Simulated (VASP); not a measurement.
# LiHfP (P3m1) in VASP: a series of runs, part 2 of 2

VASP 6.6.1. Earlier steps stand in the parts before.

## 3. Relaxation of cell and atoms, PBEsol

File INCAR:

```
SYSTEM = LiHfP
  ALGO = Normal
  EDIFF = 1E-6
  EDIFFG = -0.005
  ENCUT = 600
  GGA = PS
  IBRION = 2
  ISIF = 3
  ISMEAR = 0
  LASPH = .True.
  LCHARG = .False.
  LREAL = .False.
  LWAVE = .False.
  NELM = 80
  NSW = 100
  PREC = Accurate
  SIGMA = 0.02
```

File KPOINTS:

```
k-points
0
Gamma
  12 12 6
  0 0 0
```

File POSCAR:

```
LiHfP
1.0
    3.6442342519      0.0000000000      0.0000000000
   -1.8221171260      3.1559994395      0.0000000000
    0.0000000000      0.0000000000      6.3403667457
Hf Li P
1 1 1
Direct
    0.0000000000      0.0000000000      0.0236872197
    0.3333333333      0.6666666667      0.6115297407
    0.3333333333      0.6666666667      0.2217830396
```

Potentials or basis: VASP PAW PBE potentials, release 64 (Hf_pv, Li_sv, P).

Launch:

```console
$ cat potpaw_PBE.64/Hf_pv/POTCAR potpaw_PBE.64/Li_sv/POTCAR potpaw_PBE.64/P/POTCAR > POTCAR
$ mpirun -np 1 vasp_std > vasp.out
```

OUTCAR:

```text
SYSTEM = LiHfP
   EDIFF = 1E-6
   EDIFFG = -0.005
   ENCUT = 600
   GGA = PS
   IBRION = 2
   ISIF = 3
   ISMEAR = 0
   LASPH = .True.
   LREAL = .False.
   NELM = 80
   NSW = 100
   PREC = Accurate

 ion  position               nearest neighbor table
   1  0.000  0.000  0.024-   3 2.45   3 2.45   3 2.45
   2  0.333  0.667  0.612-   3 2.47
   3  0.333  0.667  0.222-   1 2.45   1 2.45   1 2.45   2 2.47

  LATTYP: Found a hexagonal cell.
 ALAT       =     3.6442342519
 C/A-ratio  =     1.7398351224

  Lattice vectors:

 A1 = (   3.6442342519,   0.0000000000,   0.0000000000)
 A2 = (  -1.8221171260,   3.1559994395,   0.0000000000)
 A3 = (   0.0000000000,   0.0000000000,   6.3403667457)

Analysis of symmetry for initial positions (statically):
=====================================================================
 Subroutine PRICEL returns:
 Original cell was already a primitive cell.

 Routine SETGRP: Setting up the symmetry group for a
 hexagonal supercell.

 Subroutine GETGRP returns: Found  6 space group operations
 (whereof  6 operations were pure point group operations)
 out of a pool of 24 trial point group operations.

The static configuration has the point symmetry C_3v.

Analysis of symmetry for dynamics (positions and initial velocities):
=====================================================================
 Subroutine PRICEL returns:
 Original cell was already a primitive cell.

 Routine SETGRP: Setting up the symmetry group for a
 hexagonal supercell.

 Subroutine GETGRP returns: Found  6 space group operations
 (whereof  6 operations were pure point group operations)
 out of a pool of 24 trial point group operations.

The dynamic configuration has the point symmetry C_3v.

 Subroutine INISYM returns: Found  6 space group operations
 (whereof  6 operations are pure point group operations),
 and found     1 'primitive' translations

[... 138 lines left out ...]
 number of electron      18.0000005 magnetization

 Free energy of the ion-electron system (eV)
  ---------------------------------------------------
  ext. energy  EPLUGINS =         0.00000000
  ---------------------------------------------------
  free energy    TOTEN  =       -18.65290173 eV

  energy without entropy =      -18.65290173  energy(sigma->0) =      -18.65290173

------------------------ aborting loop because EDIFF is reached ----------------------------------------

  FORCE on cell =-STRESS in cart. coord.  units (eV):
  Direction    XX          YY          ZZ          XY          YZ          ZX
  --------------------------------------------------------------------------------------
  -------------------------------------------------------------------------------------
  Total       -0.0638521     -0.0638521      0.0137229      0.0000000      0.0000000      0.0000000
  in kB       -1.4029037     -1.4029037      0.3015070      0.0000000      0.0000000      0.0000000
  external PRESSURE =      -0.8347668 kB  Pullay stress =       0.0000000 kB
[... 172 lines left out ...]
--------------------------------------- Ionic step        6  -------------------------------------------

 number of electron      18.0000004 magnetization

 Free energy of the ion-electron system (eV)
  ---------------------------------------------------
  ext. energy  EPLUGINS =         0.00000000
  ---------------------------------------------------
  free energy    TOTEN  =       -18.65302625 eV

  energy without entropy =      -18.65302625  energy(sigma->0) =      -18.65302625

 E-fermi :   2.5550     XC(G=0):  -8.7336

 val. band max:        2.4372510440   @ k =   0.2500   0.2500   0.0000
 cond. band min:       2.6547628540   @ k =  -0.1667   0.4167   0.1667
 fundamental gap:      0.2175118100
 Fermi energy:         2.5549500262

 k-point     1 :       0.0000    0.0000    0.0000
  band No.  band energies     occupation
      1     -43.3813      2.00000
      2     -28.5346      2.00000
      3     -28.3164      2.00000
      4     -28.3164      2.00000
      5      -8.3396      2.00000
      6      -1.9045      2.00000
      7       0.6200      2.00000
      8       0.6725      2.00000
      9       0.6725      2.00000
     10       4.2047      0.00000
     11       4.2047      0.00000
     12       4.6241      0.00000
     13       7.6259      0.00000
[... 354 lines left out ...]
  band No.  band energies     occupation
      1     -43.3810      2.00000
      2     -28.5281      2.00000
      3     -28.3612      2.00000
      4     -28.3270      2.00000
      5      -8.0543      2.00000
      6      -1.5859      2.00000
      7      -0.3070      2.00000
      8       0.7774      2.00000
      9       1.3498      2.00000
     10       3.7079      0.00000
     11       4.2233      0.00000
     12       4.3911      0.00000
     13       6.5732      0.00000

 [... further k-points ...]

------------------------ aborting loop because EDIFF is reached ----------------------------------------

  FORCE on cell =-STRESS in cart. coord.  units (eV):
  Direction    XX          YY          ZZ          XY          YZ          ZX
  --------------------------------------------------------------------------------------
  -------------------------------------------------------------------------------------
  Total       -0.0083771     -0.0083771     -0.0037956      0.0000000      0.0000000      0.0000000
  in kB       -0.1843297     -0.1843297     -0.0835191      0.0000000      0.0000000      0.0000000
  external PRESSURE =      -0.1507262 kB  Pullay stress =       0.0000000 kB
[... 18 lines left out ...]
  FREE ENERGIE OF THE ION-ELECTRON SYSTEM (eV)
  ---------------------------------------------------
  free  energy   TOTEN  =       -18.6530262483 eV

  energy  without entropy=      -18.6530262483  energy(sigma->0) =      -18.65302625

 reached required accuracy - stopping structural energy minimisation
```

OSZICAR:

```text
N       E                     dE             d eps       ncg     rms          rms(c)
DAV:   1     0.612499131348E+02    0.61250E+02   -0.95448E+03  2600   0.140E+03
DAV:   2    -0.131085588086E+02   -0.74358E+02   -0.70810E+02  3193   0.261E+02
DAV:   3    -0.197254470895E+02   -0.66169E+01   -0.65751E+01  5080   0.507E+01
[... 39 lines left out ...]
       N       E                     dE             d eps       ncg     rms          rms(c)
DAV:   1    -0.186530341611E+02   -0.84639E-05   -0.62805E-04  2610   0.220E-01    0.492E-02
DAV:   2    -0.186530278267E+02    0.63344E-05   -0.43785E-05  3460   0.448E-02    0.142E-02
DAV:   3    -0.186530264290E+02    0.13976E-05   -0.24050E-06  2501   0.122E-02    0.522E-03
DAV:   4    -0.186530262483E+02    0.18077E-06   -0.91632E-07  1395   0.769E-03
   6 F= -.18653026E+02 E0= -.18653026E+02  d E =-.115692E-05
```

CONTCAR:

```text
LiHfP
   1.00000000000000
     3.6387655967238923    0.0000000000000866    0.0000000000000000
    -1.8193827984117963    3.1512634451928503   -0.0000000000000000
     0.0000000000000001    0.0000000000000000    6.3499615020179210
  Hf              Li              P
     1     1     1
Direct
     1.0000000000000000    0.0000000000000000    0.0236171407956585
     0.3333333332999970    0.6666666667000030    0.6112978517896380
     0.3333333332999970    0.6666666667000030    0.2220850074147029

  0.00000000E+00  0.00000000E+00  0.00000000E+00
  0.00000000E+00  0.00000000E+00  0.00000000E+00
  0.00000000E+00  0.00000000E+00  0.00000000E+00
```

Wall time 5.9 min (1 thread of Intel Xeon Platinum 8559C (Emerald Rapids), shared host); peak memory 0.32 GiB.

Results:

```yaml
Free_energy: -18.6530 eV
Relaxed_volume: 24.27 Å³/atom
Relaxed_cell: a = 3.639 Å, b = 3.639 Å, c = 6.350 Å, α = 90.00°, β = 90.00°, γ = 120.00°
Space_group_after_relaxing_to_0.1_Å: P3m1 (No. 156)
Energy_gained_by_relaxing: 0.0 meV/atom
Ionic_steps: 6
Pressure_after_relaxing: 0.0 GPa
Largest_force_after_relaxing: 0.004 eV/Å
Band_gap_on_the_k_mesh: 0.22 eV (least direct gap 0.25 eV)
```

Forces in eV/Å, atoms in the order of the input:
```
Hf   0.000  0.000  0.004
Li   0.000  0.000 -0.003
P    0.000  0.000 -0.001
```

The path:
```
step  energy change (eV)  largest force (eV/Å)  pressure (GPa)  volume (Å³)
   1              0.0000                0.0118           -0.08        72.92
   2             -0.0001                0.0279            0.06        72.79
   3             -0.0001                0.0215            0.03        72.82
   4             -0.0001                0.0141            0.02        72.81
   5             -0.0001                0.0069            0.01        72.80
   6             -0.0001                0.0044           -0.02        72.81
```

Final structure:
```cif
data_structure
_symmetry_space_group_name_H-M 'P 1'
_symmetry_Int_Tables_number 1
_cell_length_a 3.6388
_cell_length_b 3.6388
_cell_length_c 6.3500
_cell_angle_alpha 90.000
_cell_angle_beta 90.000
_cell_angle_gamma 120.000
_cell_volume 72.81
loop_
_atom_site_label
_atom_site_type_symbol
_atom_site_fract_x
_atom_site_fract_y
_atom_site_fract_z
_atom_site_occupancy
Hf1 Hf 0.00000 0.00000 0.02362 1
Li1 Li 0.33333 0.66667 0.61130 1
P1 P 0.33333 0.66667 0.22209 1
```

Caveat: the cutoff is under 1.25 times the usual one of these potentials, so pressure, stress and relaxed cells hold a basis-set (Pulay) error; the PAW data sets were made with another functional, which shifts forces and pressure a little; spin-orbit coupling is left out, which moves the levels of the heavy elements. A k mesh can miss the band edges.
